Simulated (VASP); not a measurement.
# GdSe2 (I4/mmm) in VASP: single point with PBEsol

Aim: the single point of GdSe2 with PBEsol.

Everything below comes from runs of VASP 6.6.1. Logs are shortened: lines on timing, memory, paths and dates and some standing lists are left out, and cuts for length are marked.

### 1 The cell of the first run

It takes space group I4/mmm (No. 139, tetragonal). Conventional cell: a = 4.802 Å, b = 4.802 Å, c = 6.724 Å, α = 90.00°, β = 90.00°, γ = 90.00°. Gd (site symmetry 4/mmm) has 8 Se at 2.93 Å within 3.9 Å. Within 3.9 Å of Se (site symmetry -4m2) lie 4 Gd at 2.93 Å and 6 Se at 3.36 to 3.40 Å.

### 2 Single point, PBEsol, collinear spin, ferromagnetic start

The input, INCAR:

```
SYSTEM = GdSe2
PREC     = Accurate       ! precision mode
ENCUT    = 520            ! plane-wave cutoff, eV
EDIFF    = 1E-7           ! SCF threshold, eV
ISMEAR   = 0              ! smearing method
SIGMA    = 0.05           ! smearing width, eV
LREAL    = .FALSE.        ! projectors in reciprocal space
LASPH    = .TRUE.         ! aspherical terms in the spheres
NELM     = 150            ! most SCF steps
ALGO     = Normal         ! electronic algorithm
ISIF     = 2              ! what is computed and relaxed
LWAVE    = .FALSE.        ! write WAVECAR
LCHARG   = .TRUE.         ! write CHGCAR
ISPIN    = 2              ! spin polarisation
MAGMOM   = 7.57 0 0       ! initial moments
LORBIT   = 11             ! projections on sites
LMAXMIX  = 6              ! l up to which the mixer works
GGA      = PS             ! functional
LELF     = .TRUE.         ! ELF
LVHAR    = .TRUE.       
NBANDS   = 26             ! bands
```

The input, KPOINTS:

```
regular mesh
0
G
  8 8 8
  0 0 0
```

The input, POSCAR:

```
GdSe2
1.0
    0.0000000000      3.3957186280      3.3617614417
    3.3957186280      0.0000000000      3.3617614417
    3.3957186280      3.3957186280      0.0000000000
Gd Se
1 2
Direct
    0.0000000000      0.0000000000      0.0000000000
    0.2500000000      0.2500000000      0.2500000000
    0.7500000000      0.7500000000      0.7500000000
```

Potentials or basis: VASP PAW PBE potentials, release 64 (Gd, Se).

Command:

```bash
> cat potpaw_PBE.64/Gd/POTCAR potpaw_PBE.64/Se/POTCAR > POTCAR
> mpirun -np 1 vasp_std > vasp.out
```

OUTCAR:

```text
SYSTEM = GdSe2
   PREC = Accurate
   ENCUT = 520
   EDIFF = 1E-7
   ISMEAR = 0
   LREAL = .FALSE.
   LASPH = .TRUE.
   NELM = 150
   ISIF = 2
   ISPIN = 2
   LORBIT = 11
   GGA = PS

 ion  position               nearest neighbor table
   1  0.000  0.000  0.000-   3 2.93   3 2.93   3 2.93   2 2.93   2 2.93   2 2.93   3 2.93   2 2.93

   2  0.250  0.250  0.250-   1 2.93   1 2.93   1 2.93   1 2.93
   3  0.750  0.750  0.750-   1 2.93   1 2.93   1 2.93   1 2.93

  LATTYP: Found a body centered tetragonal cell.
 ALAT       =     4.8022713377
 C/A-ratio  =     1.4000714267

  Lattice vectors:

 A1 = (   0.0000000000,  -3.3957186280,  -3.3617614417)
 A2 = (   0.0000000000,   3.3957186280,  -3.3617614417)
 A3 = (   3.3957186280,   0.0000000000,   3.3617614417)

Analysis of symmetry for initial positions (statically):
=====================================================================
 Subroutine PRICEL returns:
 Original cell was already a primitive cell.

 Routine SETGRP: Setting up the symmetry group for a
 body centered tetragonal supercell.

 Subroutine GETGRP returns: Found 16 space group operations
 (whereof 16 operations were pure point group operations)
 out of a pool of 16 trial point group operations.

The static configuration has the point symmetry D_4h.

Analysis of symmetry for dynamics (positions and initial velocities):
=====================================================================
 Subroutine PRICEL returns:
 Original cell was already a primitive cell.

 Routine SETGRP: Setting up the symmetry group for a
 body centered tetragonal supercell.

 Subroutine GETGRP returns: Found 16 space group operations
 (whereof 16 operations were pure point group operations)
 out of a pool of 16 trial point group operations.

The dynamic configuration has the point symmetry D_4h.

Analysis of structural, dynamic, and magnetic symmetry:
=====================================================================
 Subroutine PRICEL returns:
 Original cell was already a primitive cell.

 Routine SETGRP: Setting up the symmetry group for a
 body centered tetragonal supercell.

 Subroutine GETGRP returns: Found 16 space group operations
 (whereof 16 operations were pure point group operations)
 out of a pool of 16 trial point group operations.

The overall configuration has the point symmetry D_4h.

 Subroutine INISYM returns: Found 16 space group operations
 (whereof 16 operations are pure point group operations),
 and found     1 'primitive' translations

----------------------------------------------------------------------------------------

                                     Primitive cell

  volume of cell :      77.5283

  direct lattice vectors                    reciprocal lattice vectors
     0.000000000  3.395718628  3.361761442    -0.147244237  0.147244237  0.148731553
     3.395718628  0.000000000  3.361761442     0.147244237 -0.147244237  0.148731553
     3.395718628  3.395718628  0.000000000     0.147244237  0.147244237 -0.148731553

  length of vectors
     4.778320311  4.778320311  4.802271338     0.255896084  0.255896084  0.255896084

  position of ions in fractional coordinates (direct lattice)
     0.000000000  0.000000000  0.000000000
     0.250000000  0.250000000  0.250000000
     0.750000000  0.750000000  0.750000000

  ion indices of the primitive-cell ions
   primitive index   ion index
                 1           1
                 2           2
                 3           3

----------------------------------------------------------------------------------------

 KPOINTS: regular mesh

Automatic generation of k-mesh.
 Grid dimensions read from file:
 generate k-points for:    8    8    8

 Generating k-lattice:

  Cartesian coordinates                     Fractional coordinates (reciprocal lattice)
    -0.018405530  0.018405530  0.018591444     0.125000000 -0.000000000  0.000000000
     0.018405530 -0.018405530  0.018591444    -0.000000000  0.125000000  0.000000000
     0.018405530  0.018405530 -0.018591444     0.000000000  0.000000000  0.125000000

  Length of vectors
     0.031987010  0.031987010  0.031987010

  Shift w.r.t. Gamma in fractional coordinates (k-lattice)
     0.000000000  0.000000000  0.000000000

 Subroutine IBZKPT returns following result:
 ===========================================

 Found     59 irreducible k-points:

 Following reciprocal coordinates:
            Coordinates               Weight
  0.000000  0.000000  0.000000      1.000000
  0.125000 -0.000000  0.000000      8.000000
  0.250000 -0.000000  0.000000      8.000000
  0.375000 -0.000000  0.000000      8.000000
  0.500000 -0.000000  0.000000      4.000000
  0.125000  0.125000  0.000000      2.000000
[... 16 lines left out ...]
  0.250000  0.000000  0.125000     16.000000
  0.375000 -0.000000  0.125000     16.000000
 [... further k-points ...]
   k-points           NKPTS =     59   k-points in BZ     NKDIM =     59   number of bands    NBANDS=     26
   number of dos      NEDOS =    301   number of ions     NIONS =      3
   total plane-waves  NPLWV =  46656
   dimension x,y,z NGX =    36 NGY =   36 NGZ =   36
   dimension x,y,z NGXF=    72 NGYF=   72 NGZF=   72
   ions per type =               1   2
   NGX,Y,Z   is equivalent  to a cutoff of  12.53, 12.53, 12.46 a.u.
   NGXF,Y,Z  is equivalent  to a cutoff of  25.05, 25.05, 24.93 a.u.
 SYSTEM =  GdSe2
   PREC   = accura    normal or accurate (medium, high low for compatibility)
   ISTART =      0    job   : 0-new  1-cont  2-samecut
   ICHARG =      2    charge: 1-file 2-atom 10-const
   ISPIN  =      2    spin polarized calculation?
   LNONCOLLINEAR =      F non collinear calculations
   LSORBIT =      F    spin-orbit coupling
   LASPH  =      T    aspherical Exc in radial PAW
   ENCUT  =  520.0 eV  38.22 Ry    6.18 a.u.   8.88  8.88  8.93*2*pi/ulx,y,z
   NELM   =    150;   NELMIN=  2; NELMDL= -5     # of ELM steps
   EDIFF  = 0.1E-06   stopping-criterion for ELM
   LREAL  =      F    real-space projection
   EDIFFG = 0.1E-05   stopping-criterion for IOM
   NSW    =      0    number of steps for IOM
   IBRION =     -1    ionic relax: 0-MD 1-quasi-New 2-CG
   NFREE  =      0    steps in history (QN), initial steepest desc. (CG)
   ISIF   =      2    stress and relaxation
   ISYM   =      2    0-nonsym 1-usesym 2-fastsym
   POTIM  = 0.5000    time-step for ionic-motion
   TEBEG  =    0.0;   TEEND  =   0.0 temperature during run
   PSTRESS=    0.0 pullay stress
   NELECT =      30.0000    total number of electrons
   NUPDOWN=      -1.0000    fix difference up-down
   EMIN   =  10.00;   EMAX   =-10.00  energy-range for DOS
   EFERMI =   0.00;   METHOD = LEGACY
   ISMEAR =     0;   SIGMA  =   0.05  broadening in eV -4-tet -1-fermi 0-gaus
   EFERMI_NEDOS =   21; number of points for ismear=-14 and -15
   IALGO  =     38    algorithm
   IMIX   =      4    mixing-type and parameters
     AMIX     =   0.40;   BMIX     =  1.00
     AMIX_MAG =   1.60;   BMIX_MAG =  1.00
  volume/ion in A,a.u.               =      25.84       174.40
  Fermi-wavevector in a.u.,A,eV,Ry     =   1.192967  2.254381 19.363412  1.423171
  Thomas-Fermi vector in A             =   2.328993
   LORBIT       =     11    0 simple, 1 ext, 2 COOP (PROOUT), +10 PAW based schemes
   GGA     = PS    functional components
   LHFCALC =     F    Hartree Fock is set to
   AEXX    =    0.0000 exact exchange contribution
   IVDW    =     0    specifies the selected vdW correction
   LEPSILON=     F    determine dielectric tensor
   LRPA    =     F    only Hartree local field effects (RPA)
 spin polarized calculation
 Gauss-broadening in eV      SIGMA  =   0.05
  energy-cutoff  :      520.00
  volume of cell :       77.53
 maximum number of plane-waves:      2120
   NGX = 17   NGY = 17   NGZ = 17

 number of electron      30.0000007 magnetization       6.7330389

 Free energy of the ion-electron system (eV)
  ---------------------------------------------------
  ext. energy  EPLUGINS =         0.00000000
  ---------------------------------------------------
  free energy    TOTEN  =       -23.82335731 eV

  energy without entropy =      -23.81991091  energy(sigma->0) =      -23.82163411

 E-fermi :   2.7612     XC(G=0):  -9.8869

 val. band max:        2.7460412139   @ k =   0.5000   0.2500   0.0000
 cond. band min:       2.7612282293   @ k =  -0.3750   0.2500   0.0000
 fundamental gap:      0.0151870155
 Fermi energy:         2.7611678579

 spin component 1

 k-point     1 :       0.0000    0.0000    0.0000
  band No.  band energies     occupation
      1     -41.5274      1.00000
      2     -18.9366      1.00000
      3     -18.9356      1.00000
      4     -18.9356      1.00000
      5     -10.3067      1.00000
      6      -8.0163      1.00000
[... 18 lines left out ...]
     25       9.0513      0.00000
     26       9.9135      0.00000

 k-point     2 :       0.1250   -0.0000    0.0000
  band No.  band energies     occupation
      1     -41.5272      1.00000
      2     -18.9509      1.00000
      3     -18.9379      1.00000
      4     -18.9373      1.00000
      5     -10.1961      1.00000
      6      -8.1342      1.00000
[... 18 lines left out ...]
     25       8.8010      0.00000
[... 608 lines left out ...]
     25       9.4446      0.00000
     26       9.6737      0.00000

 k-point    24 :       0.3750   -0.0000    0.1250
  band No.  band energies     occupation
      1     -41.5260      1.00000
      2     -19.0104      1.00000
      3     -18.9513      1.00000
      4     -18.9484      1.00000
      5      -9.5958      1.00000
      6      -8.6524      1.00000
[... 18 lines left out ...]
     25      10.1062      0.00000
     26      10.5405      0.00000

 [... further k-points ...]

 spin component 2

 k-point     1 :       0.0000    0.0000    0.0000
  band No.  band energies     occupation
      1     -38.4478      1.00000
      2     -16.7711      1.00000
      3     -16.7711      1.00000
      4     -16.7698      1.00000
      5     -10.3525      1.00000
      6      -8.1052      1.00000
[... 18 lines left out ...]
     25       9.3420      0.00000
     26      10.8007      0.00000

 k-point     2 :       0.1250   -0.0000    0.0000
  band No.  band energies     occupation
      1     -38.4474      1.00000
      2     -16.7966      1.00000
      3     -16.7737      1.00000
      4     -16.7727      1.00000
      5     -10.2317      1.00000
      6      -8.2209      1.00000
[... 18 lines left out ...]
     25       9.2145      0.00000
[... 608 lines left out ...]
     25       9.8458      0.00000
     26      10.4550      0.00000

 k-point    24 :       0.3750   -0.0000    0.1250
  band No.  band energies     occupation
      1     -38.4456      1.00000
      2     -16.8980      1.00000
      3     -16.7956      1.00000
      4     -16.7892      1.00000
      5      -9.6052      1.00000
      6      -8.7069      1.00000
[... 18 lines left out ...]
     25      10.6439      0.00000
     26      10.8792      0.00000

 [... further k-points ...]
[... 5 lines left out ...]
  --------------------------------------------------------------------------------------
  -------------------------------------------------------------------------------------
  Total        0.6529135      0.6529135     -0.2228227      0.0000000      0.0000000      0.0000000
  in kB       13.4929196     13.4929196     -4.6047880      0.0000000      0.0000000      0.0000000
  external PRESSURE =       7.4603504 kB  Pullay stress =       0.0000000 kB

 VOLUME and BASIS-vectors are now :
 -----------------------------------------------------------------------------
  energy-cutoff  :      520.00
  volume of cell :       77.53
      direct lattice vectors                 reciprocal lattice vectors
     0.000000000  3.395718628  3.361761442    -0.147244237  0.147244237  0.148731553
     3.395718628  0.000000000  3.361761442     0.147244237 -0.147244237  0.148731553
     3.395718628  3.395718628  0.000000000     0.147244237  0.147244237 -0.148731553

 POSITION                                       TOTAL-FORCE (eV/Angst)
 -----------------------------------------------------------------------------------
      0.00000      0.00000      0.00000         0.000000     -0.000000      0.000000
      1.69786      1.69786      1.68088         0.000000      0.000000     -0.000000
      5.09358      5.09358      5.04264        -0.000000     -0.000000      0.000000
 -----------------------------------------------------------------------------------
    total drift:                               -0.000000      0.000000      0.000000

  FREE ENERGIE OF THE ION-ELECTRON SYSTEM (eV)
  ---------------------------------------------------
  free  energy   TOTEN  =       -23.8233573146 eV

  energy  without entropy=      -23.8199109090  energy(sigma->0) =      -23.82163411

 total charge

# of ion       s       p       d       f       tot
--------------------------------------------------
    1        2.026   5.602   0.493   7.039  15.160
    2        1.468   2.356   0.021   0.000   3.845
    3        1.468   2.356   0.021   0.000   3.845
--------------------------------------------------
tot          4.962  10.314   0.535   7.039  22.850

 magnetization (x)

# of ion       s       p       d       f       tot
--------------------------------------------------
    1       -0.002  -0.073   0.055   6.764   6.745
    2       -0.002  -0.080   0.001   0.000  -0.081
    3       -0.002  -0.080   0.001   0.000  -0.081
--------------------------------------------------
tot         -0.007  -0.232   0.058   6.764   6.583
```

Run time: 10 min. Hardware: 1 thread of Intel Xeon Platinum 8259CL at 2.50GHz (Skylake/Cascade Lake), shared host; peak memory 0.39 GiB.

Results:

```
Free energy                                           : -23.8234 eV
Pressure                                              : 0.7 GPa
Net moment                                            : 6.73 μB per cell
Site moments                                          : Gd +6.75; Se -0.08 μB
Valence electrons inside the program's atomic spheres : Gd 15.16; Se 3.85
```

Stress tensor (GPa, compression positive):
```
 1.35  0.00  0.00
 0.00  1.35  0.00
 0.00  0.00 -0.46
```

Levels at points of the mesh, in eV from the Fermi level:
Spin up:
| k point | band 16 | band 17 | band 18 | band 19 | band 20 | band 21 |
| --- | --- | --- | --- | --- | --- | --- |
| (0.00, 0.00, 0.00) | -3.54 | 0.35 | 0.35 | 0.48 | 2.16 | 2.23 |
| (0.50, 0.00, 0.00) | -2.23 | -1.63 | -1.22 | -1.22 | 2.80 | 2.82 |
| (0.50, 0.50, 0.00) | -2.75 | -0.43 | -0.43 | 1.42 | 1.93 | 3.48 |
| (0.50, 0.00, 0.50) | -2.70 | -0.48 | -0.34 | 1.34 | 1.90 | 3.49 |
Spin down:
```tsv
k point	band 8	band 9	band 10	band 11	band 12	band 13	band 14	band 15	band 16	band 17
(0.00, 0.00, 0.00)	-3.48	-3.48	-0.09	-0.09	0.01	1.48	1.48	1.48	1.53	1.81
(0.50, 0.00, 0.00)	-2.69	-2.15	-1.89	-1.42	-1.39	1.35	1.42	1.42	1.48	1.61
(0.50, 0.50, 0.00)	-2.85	-2.85	-0.32	-0.32	0.48	1.37	1.41	1.41	1.45	1.53
(0.50, 0.00, 0.50)	-2.92	-2.81	-0.37	-0.23	0.42	1.37	1.40	1.40	1.45	1.53
```

Caveat: the PAW data sets were made with another functional, which shifts forces and pressure a little; spin-orbit coupling is left out, which moves the levels of the heavy elements; a cell with one magnetic atom can't hold antiferromagnetic order, which such compounds often take; semilocal functionals describe open f shells poorly, which spoils levels, moments and volumes. With open d or f shells a metallic result of PBEsol can be an artefact of self-interaction; +U or a hybrid may open a gap.
